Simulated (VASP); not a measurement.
# GaAs in VASP: how settings move the PBE single point

The PBE single point of GaAs built on the zincblende prototype, under +2.0 % biaxial strain in x and y, free along z is repeated with altered inputs. Which of them can be trusted?

Program: VASP 6.6.1. PAW datasets, plane waves. Spin-unpolarised throughout; all numbers are computed.

## Step 1: The system as given

The cell comes from an earlier relaxation with r2SCAN in another program, then strained, with the atoms relaxed again.

It is tetragonal, I-4m2 (No. 119); conventional cell a = 4.087 Å, c = 5.569 Å, 23.25 Å³ an atom. Around Ga lie 4 As at 2.47 Å; around As lie 4 Ga at 2.47 Å.

Structure file:

```
CELL_PARAMETERS angstrom
0.00000 2.88975 2.78443
2.88975 0.00000 2.78443
2.88975 2.88975 0.00000
ATOMIC_POSITIONS crystal
Ga 0.00000 0.00000 0.00000
As 0.25000 0.25000 0.25000
```

## Step 2: Reference

INCAR reads:

```
ENCUT = 520.000000
SIGMA = 0.020000
EDIFF = 1.00e-07
GGA = PE
PREC = Accurate
IBRION = -1
ISIF = 2
ISMEAR = -1
NBANDS = 16
NELM = 120
NSW = 0
LASPH = .TRUE.
LCHARG = .TRUE.
LELF = .TRUE.
LWAVE = .FALSE.
LREAL = .FALSE.
```

KPOINTS reads:

```
KPOINTS created by Atomic Simulation Environment
0
Gamma
8 8 8
0 0 0
```

POSCAR reads:

```
Ga As
 1.0000000000000000
     0.0000000000000000    2.8897467974000000    2.7844347822000000
     2.8897467974000000    0.0000000000000000    2.7844347822000000
     2.8897467974000000    2.8897467974000000    0.0000000000000000
 Ga  As
   1   1
Cartesian
  0.0000000000000000  0.0000000000000000  0.0000000000000000
  1.4448733987000002  1.4448733987000002  1.3922173910999998
```

A file KPOINTS_OPT adds named points for the levels; it doesn't enter the self-consistent loop.

Potentials: the recommended PBE PAW datasets, 18 valence electrons.

Launch:

```console
mpirun -np 1 vasp_std
```

The closing lines of the self-consistent loop in OSZICAR:

```text
DAV:  12    -0.825952081447E+01   -0.29651E-06   -0.12078E-06  2464   0.146E-02    0.149E-03
DAV:  13    -0.825952119196E+01   -0.37748E-06   -0.55415E-07  2304   0.539E-03    0.658E-04
DAV:  14    -0.825952118250E+01    0.94587E-08   -0.10697E-08  1832   0.107E-03
   1 F= -.82595212E+01 E0= -.82595147E+01  d E =-.129681E-04
```

Wall time 49 s (1 MPI rank of Intel Xeon Platinum 8488C, shared host); peak memory 0.22 GiB.

It gives: energy (σ→0) -8.2595 eV, pressure 1.37 GPa, gap on the mesh 0.16 eV.

## Step 3: Variant 1

INCAR reads:

```
ENCUT = 520.000000
SIGMA = 0.020000
EDIFF = 1.00e-07
GGA = PE
PREC = Accurate
IBRION = -1
ISIF = 2
ISMEAR = -1
NBANDS = 16
NSW = 0
LASPH = .TRUE.
LCHARG = .FALSE.
LWAVE = .FALSE.
LREAL = .FALSE.
NELECT = 17.5
NELM = 61
```

KPOINTS is that of step 2.

POSCAR is that of step 2.

Launch:

```console
mpirun -np 1 vasp_std
```

Standard output, without the iteration lines:

```text
POSCAR found type information on POSCAR GaAs
 POSCAR found :  2 types and       2 ions
 LDA part: xc-table for (Slater+PW92), standard interpolation
 POSCAR, INCAR and KPOINTS ok, starting setup
 FFT: planning ... GRIDC
 FFT: planning ... GRID_SOFT
 FFT: planning ... GRID
 WAVECAR not read
 entering main loop
 the old and the new charge density differ
    0.247E+00
```

OSZICAR:

```text
N       E                     dE             d eps       ncg     rms          rms(c)
DAV:   1     0.794605065730E+02    0.79461E+02   -0.80845E+03  1928   0.141E+03
DAV:   2    -0.301674733880E+01   -0.82477E+02   -0.78422E+02  2168   0.308E+02
DAV:   3    -0.959447239914E+01   -0.65777E+01   -0.65387E+01  2288   0.656E+01
DAV:   4    -0.969826163465E+01   -0.10379E+00   -0.10377E+00  2328   0.921E+00
DAV:   5    -0.969971700770E+01   -0.14554E-02   -0.14553E-02  2392   0.971E-01    0.247E+00
DAV:   6    -0.973893909169E+01   -0.39222E-01   -0.15747E-01  2584   0.817E+00    0.141E+00
DAV:   7    -0.973240775107E+01    0.65313E-02   -0.30309E-02  2488   0.128E+00    0.436E-01
DAV:   8    -0.973266387372E+01   -0.25612E-03   -0.41474E-03  2392   0.690E-01    0.118E-01
DAV:   9    -0.973282266181E+01   -0.15879E-03   -0.47639E-04  2344   0.155E-01    0.437E-02
DAV:  10    -0.973284511469E+01   -0.22453E-04   -0.39425E-05  2488   0.625E-02    0.193E-02
DAV:  11    -0.973286689874E+01   -0.21784E-04   -0.25255E-05  2144   0.256E-02    0.314E-03
DAV:  12    -0.973286757822E+01   -0.67948E-06   -0.71079E-07  2584   0.555E-03    0.197E-03
DAV:  13    -0.973286784149E+01   -0.26327E-06   -0.19789E-07  2152   0.233E-03    0.222E-04
DAV:  14    -0.973286786240E+01   -0.20916E-07   -0.43140E-09  1600   0.489E-04
   1 F= -.97328679E+01 E0= -.97318286E+01  d E =-.207853E-02
```

From OUTCAR:

```text
k-points           NKPTS =     59   k-points in BZ     NKDIM =     59   number of bands    NBANDS=     16

   NELECT =      17.5000    total number of electrons

   dimension x,y,z NGX =    30 NGY =   30 NGZ =   30
   dimension x,y,z NGXF=    60 NGYF=   60 NGZF=   60

  energy-cutoff  :      520.00
  volume of cell :       46.50
      direct lattice vectors                 reciprocal lattice vectors
     0.000000000  2.889746797  2.784434782    -0.173025540  0.173025540  0.179569657
     2.889746797  0.000000000  2.784434782     0.173025540 -0.173025540  0.179569657
     2.889746797  2.889746797  0.000000000     0.173025540  0.173025540 -0.179569657

 k-points in reciprocal lattice and weights: KPOINTS created by Atomic Simulation Env
   0.00000000  0.00000000  0.00000000       0.002
   0.12500000  0.00000000  0.00000000       0.016
   0.25000000  0.00000000  0.00000000       0.016
   0.37500000  0.00000000  0.00000000       0.016
   0.50000000  0.00000000  0.00000000       0.008
   0.12500000  0.12500000  0.00000000       0.004
   0.25000000  0.12500000  0.00000000       0.016
   0.37500000  0.12500000  0.00000000       0.016
[... 51 more k-points ...]

 E-fermi :   2.5050

 k-point     1 :       0.0000    0.0000    0.0000
  band No.  band energies     occupation
      1     -11.1847      2.00000
      2     -11.1847      2.00000
      3     -11.1774      2.00000
      4     -11.1106      2.00000
      5     -11.1033      2.00000
      6      -8.9431      2.00000
      7       3.4709      0.00000
      8       3.4709      0.00000
      9       3.6514      0.00000
     10       3.9106      0.00000
     11       7.4423      0.00000
     12       7.5226      0.00000
     13       7.5226      0.00000
     14      11.4998      0.00000
     15      13.4769      0.00000
     16      14.1230      0.00000

 k-point     2 :       0.1250    0.0000    0.0000
  band No.  band energies     occupation
      1     -11.1950      2.00000
      2     -11.1815      2.00000
      3     -11.1763      2.00000
      4     -11.1109      2.00000
      5     -11.1032      2.00000
      6      -8.7719      2.00000
      7       1.6112      2.00000
      8       3.2456      0.00000
      9       3.3966      0.00000
     10       5.0785      0.00000
     11       7.7181      0.00000
     12       7.8359      0.00000
     13       7.9555      0.00000
     14      12.3721      0.00000
     15      12.8250      0.00000
     16      13.2743      0.00000

 k-point     3 :       0.2500    0.0000    0.0000
  band No.  band energies     occupation
      1     -11.2218      2.00000
      2     -11.1745      2.00000
      3     -11.1699      2.00000
      4     -11.1109      2.00000
      5     -11.1022      2.00000
      6      -8.2970      2.00000
      7      -0.4488      2.00000
      8       2.8117      0.00000
      9       3.0188      0.00000
     10       5.0530      0.00000
     11       8.2871      0.00000
     12       8.3377      0.00000
     13       9.5315      0.00000
     14      12.7256      0.00000
     15      12.7448      0.00000
     16      13.1452      0.00000

[... the tables of k-points 4 to 59 left out ...]

  Total       -3.6576180     -3.6576180     -3.7743806      0.0000000      0.0000000      0.0000000
  in kB     -126.0150160   -126.0150160   -130.0378108      0.0000000      0.0000000      0.0000000
  external PRESSURE =    -127.3559476 kB  Pullay stress =       0.0000000 kB

 POSITION                                       TOTAL-FORCE (eV/Angst)
 -----------------------------------------------------------------------------------
      0.00000      0.00000      0.00000        -0.000000     -0.000000      0.000000
      1.44487      1.44487      1.39222         0.000000      0.000000      0.000000
 -----------------------------------------------------------------------------------
    total drift:                                0.000002      0.000002      0.000002

  FREE ENERGIE OF THE ION-ELECTRON SYSTEM (eV)
  ---------------------------------------------------
  free  energy   TOTEN  =        -9.7328678624 eV

  energy  without entropy=       -9.7307893332  energy(sigma->0) =       -9.73182860
```

Run time: 42 s. Hardware: 1 MPI rank of Intel Xeon Platinum 8488C, shared host; peak memory 0.2 GiB.

Changed: NELECT = 17.5, NELM = 61. VASP runs to the end. Its total energy is on another scale than the reference's; the pressure goes from 1.4 to -12.7 GPa. The pressure of a charged cell depends on the background and is no physical response. The cell is charged, with a uniform background to balance it.

(Continued in part 2 of 2.)
